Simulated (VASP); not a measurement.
All values below come from PBEsol GGA, VASP's PBE PAW potentials (set 64) (plane waves; VASP).

VASP ran on this input.

POSCAR:
```
TeO2
1.0
  4.8057840862   0.0000000000   0.0000000000
  0.0000000000   4.8057840862   0.0000000000
  0.0000000000   0.0000000000   7.4540993992
Te O
4 8
direct
  0.9831408942   0.9831408942   0.5000000000
  0.5168591058   0.4831408942   0.7500000000
  0.0168591058   0.0168591058   0.0000000000
  0.4831408942   0.5168591058   0.2500000000
  0.7506710261   0.8598200976   0.3062127610
  0.6401799024   0.2506710261   0.5562127610
  0.2493289739   0.1401799024   0.8062127610
  0.3598200976   0.7493289739   0.0562127610
  0.2506710261   0.6401799024   0.4437872390
  0.1401799024   0.2493289739   0.1937872390
  0.7493289739   0.3598200976   0.9437872390
  0.8598200976   0.7506710261   0.6937872390
```

### INCAR
```
ALGO=Normal
EDIFF=1E-6
EDIFFG=-0.02
ENCUT=520
GGA=PS
IBRION=2
ISIF=3
ISMEAR=0
LASPH=.True.
LCHARG=.False.
LMAXMIX=4
LREAL=.False.
LWAVE=.False.
NELM=100
NSW=60
PREC=Accurate
SIGMA=0.05
SYSTEM=TeO2
```

KPOINTS:
```
kpoints
0
G
4 4 3
0 0 0
```

POTCAR, in this order: Te O (PBE.64 set). Program: vasp_std.

What VASP printed:

**OSZICAR**
```
       N       E                     dE             d eps       ncg     rms          rms(c)
DAV:   1     0.484366669080E+03    0.48437E+03   -0.36152E+04  1040   0.153E+03
DAV:   2    -0.417557226975E+02   -0.52612E+03   -0.51641E+03  1327   0.313E+02
DAV:   3    -0.810897037957E+02   -0.39334E+02   -0.39088E+02  1191   0.942E+01
DAV:   4    -0.819382916488E+02   -0.84859E+00   -0.84591E+00  1400   0.135E+01
DAV:   5    -0.819512569233E+02   -0.12965E-01   -0.12947E-01  1221   0.176E+00    0.518E+01
DAV:   6    -0.688429321953E+02    0.13108E+02   -0.73518E+01  1091   0.401E+01    0.260E+01
DAV:   7    -0.687115894687E+02    0.13134E+00   -0.61736E+00  1240   0.120E+01    0.253E+01
DAV:   8    -0.686717067595E+02    0.39883E-01   -0.33624E-01  1317   0.315E+00    0.136E+01
DAV:   9    -0.686476224367E+02    0.24084E-01   -0.23612E-01  1240   0.221E+00    0.214E+00
DAV:  10    -0.686419437879E+02    0.56786E-02   -0.30320E-02  1189   0.864E-01    0.317E+00
DAV:  11    -0.686419141141E+02    0.29674E-04   -0.31242E-03  1232   0.262E-01    0.868E-01
DAV:  12    -0.686419234534E+02   -0.93393E-05   -0.18267E-04  1272   0.692E-02    0.419E-01
DAV:  13    -0.686418123903E+02    0.11106E-03   -0.25064E-04  1200   0.761E-02    0.673E-02
DAV:  14    -0.686418084021E+02    0.39881E-05   -0.37892E-05  1229   0.252E-02    0.108E-01
DAV:  15    -0.686418063971E+02    0.20050E-05   -0.87653E-06  1080   0.141E-02    0.735E-02
DAV:  16    -0.686418069790E+02   -0.58187E-06   -0.74889E-07   626   0.465E-03
   1 F= -.68641807E+02 E0= -.68641807E+02  d E =-.686418E+02
       N       E                     dE             d eps       ncg     rms          rms(c)
DAV:   1    -0.686429163032E+02   -0.11099E-02   -0.19737E-01  1050   0.259E+00    0.200E-01
DAV:   2    -0.686426914515E+02    0.22485E-03   -0.51836E-03  1296   0.381E-01    0.125E-01
DAV:   3    -0.686426293216E+02    0.62130E-04   -0.17241E-04  1333   0.687E-02    0.511E-02
DAV:   4    -0.686425938005E+02    0.35521E-04   -0.32859E-05  1272   0.318E-02    0.241E-02
DAV:   5    -0.686425828878E+02    0.10913E-04   -0.23227E-05  1234   0.259E-02    0.366E-02
DAV:   6    -0.686425829287E+02   -0.40920E-07   -0.26891E-06   832   0.889E-03
   2 F= -.68642583E+02 E0= -.68642583E+02  d E =-.775950E-03
       N       E                     dE             d eps       ncg     rms          rms(c)
DAV:   1    -0.686439549779E+02   -0.13721E-02   -0.68306E-01  1032   0.482E+00    0.377E-01
DAV:   2    -0.686432090722E+02    0.74591E-03   -0.17674E-02  1293   0.705E-01    0.215E-01
DAV:   3    -0.686429875211E+02    0.22155E-03   -0.59824E-04  1336   0.128E-01    0.990E-02
DAV:   4    -0.686428697152E+02    0.11781E-03   -0.10811E-04  1258   0.577E-02    0.437E-02
DAV:   5    -0.686428337713E+02    0.35944E-04   -0.77467E-05  1240   0.472E-02    0.643E-02
DAV:   6    -0.686428342646E+02   -0.49323E-06   -0.96629E-06  1223   0.164E-02
   3 F= -.68642834E+02 E0= -.68642834E+02  d E =-.102729E-02
       N       E                     dE             d eps       ncg     rms          rms(c)
DAV:   1    -0.686430142479E+02   -0.18048E-03   -0.60009E-02  1038   0.143E+00    0.125E-01
DAV:   2    -0.686429526061E+02    0.61642E-04   -0.15414E-03  1293   0.208E-01    0.522E-02
DAV:   3    -0.686429312124E+02    0.21394E-04   -0.52094E-05  1336   0.384E-02    0.346E-02
DAV:   4    -0.686429217340E+02    0.94783E-05   -0.92422E-06  1258   0.169E-02    0.138E-02
DAV:   5    -0.686429193843E+02    0.23497E-05   -0.59295E-06  1144   0.132E-02    0.151E-02
DAV:   6    -0.686429195971E+02   -0.21281E-06   -0.74891E-07   603   0.472E-03
   4 F= -.68642920E+02 E0= -.68642920E+02  d E =-.111262E-02
       N       E                     dE             d eps       ncg     rms          rms(c)
DAV:   1    -0.686428384618E+02    0.80923E-04   -0.13807E-01  1032   0.213E+00    0.413E-01
DAV:   2    -0.686431008168E+02   -0.26236E-03   -0.39960E-03  1247   0.322E-01    0.771E-02
DAV:   3    -0.686430600628E+02    0.40754E-04   -0.88615E-05  1421   0.508E-02    0.476E-02
DAV:   4    -0.686430481547E+02    0.11908E-04   -0.24025E-05  1272   0.299E-02    0.130E-02
DAV:   5    -0.686430485764E+02   -0.42170E-06   -0.42017E-06   978   0.110E-02
   5 F= -.68643049E+02 E0= -.68643049E+02  d E =-.128979E-03
       N       E                     dE             d eps       ncg     rms          rms(c)
DAV:   1    -0.686430995654E+02   -0.51411E-04   -0.19375E-02  1032   0.797E-01    0.151E-01
DAV:   2    -0.686431331241E+02   -0.33559E-04   -0.55843E-04  1236   0.120E-01    0.279E-02
DAV:   3    -0.686431264133E+02    0.67108E-05   -0.12415E-05  1413   0.190E-02    0.186E-02
DAV:   4    -0.686431234945E+02    0.29189E-05   -0.32562E-06   903   0.114E-02    0.499E-03
DAV:   5    -0.686431230228E+02    0.47169E-06   -0.66388E-07   588   0.471E-03
   6 F= -.68643123E+02 E0= -.68643123E+02  d E =-.203426E-03
```

### OUTCAR
```
------------------------ aborting loop because EDIFF is reached ----------------------------------------
  FORCE on cell =-STRESS in cart. coord.  units (eV):
  Direction    XX          YY          ZZ          XY          YZ          ZX
  --------------------------------------------------------------------------------------
  Total        0.0542340      0.0542340      0.1829985      0.0000000      0.0000000      0.0000000
  in kB        0.5038639      0.5038639      1.7001587      0.0000000      0.0000000      0.0000000
  external PRESSURE =       0.9026288 kB  Pullay stress =       0.0000000 kB
  volume of cell :      172.45
      direct lattice vectors                 reciprocal lattice vectors
     4.814284165  0.000000000  0.000000000     0.207715200  0.000000000 -0.000000000
    -0.000000000  4.814284165  0.000000000     0.000000000  0.207715200  0.000000000
     0.000000000  0.000000000  7.440553835    -0.000000000 -0.000000000  0.134398597
 POSITION                                       TOTAL-FORCE (eV/Angst)
 -----------------------------------------------------------------------------------
      4.73207      4.73207      3.72028        -0.013144     -0.013144     -0.000000
      2.48935      2.32493      5.58042         0.013144     -0.013144      0.000000
      0.08221      0.08221      0.00000         0.013144      0.013144      0.000000
      2.32493      2.48935      1.86014        -0.013144      0.013144     -0.000000
      3.61217      4.13494      2.28116         0.004053     -0.004472     -0.007944
      3.08649      1.20503      4.14130         0.004472      0.004053     -0.007944
      1.20211      0.67935      6.00144        -0.004053      0.004472     -0.007944
      1.72779      3.60925      0.42102        -0.004472     -0.004053     -0.007944
      1.20503      3.08649      3.29925         0.004053      0.004472      0.007944
      0.67935      1.20211      1.43912         0.004472     -0.004053      0.007944
      3.60925      1.72779      7.01953        -0.004053     -0.004472      0.007944
      4.13494      3.61217      5.15939        -0.004472      0.004053      0.007944
 -----------------------------------------------------------------------------------
    total drift:                                0.000000     -0.000000     -0.000000
  FREE ENERGIE OF THE ION-ELECTRON SYSTEM (eV)
  ---------------------------------------------------
  free  energy   TOTEN  =       -68.6431230228 eV

  energy  without entropy=      -68.6431230228  energy(sigma->0) =      -68.64312302

 reached required accuracy - stopping structural energy minimisation
```
(Selected blocks of OUTCAR.)

File CONTCAR:
```
TeO2
   1.00000000000000
     4.8142841649933485    0.0000000000000000    0.0000000000000000
    -0.0000000000000000    4.8142841649933485    0.0000000000000000
     0.0000000000000000    0.0000000000000000    7.4405538349486520
  Te              O
     4     8
Direct
     0.9829234471689496    0.9829234471689496    0.5000000000000000
     0.5170765528310504    0.4829234471689498    0.7500000000000000
     0.0170765528310502    0.0170765528310502    0.0000000000000000
     0.4829234471689498    0.5170765528310504    0.2500000000000000
     0.7503030479695096    0.8588889026495832    0.3065849130949969
     0.6411110973504168    0.2503030479695097    0.5565849130949968
     0.2496969520304903    0.1411110973504167    0.8065849130949968
     0.3588889026495834    0.7496969520304904    0.0565849130949969
     0.2503030479695097    0.6411110973504168    0.4434150869050031
     0.1411110973504167    0.2496969520304903    0.1934150869050031
     0.7496969520304904    0.3588889026495834    0.9434150869050032
     0.8588889026495832    0.7503030479695096    0.6934150869050032
```

The structure comes from a computed database's TeO2 entry (P4_12_12); how it stands against other phases isn't given here. This run relaxes it. Symmetry was kept, so distortions that lower it aren't found. The start is the result of an earlier pass.
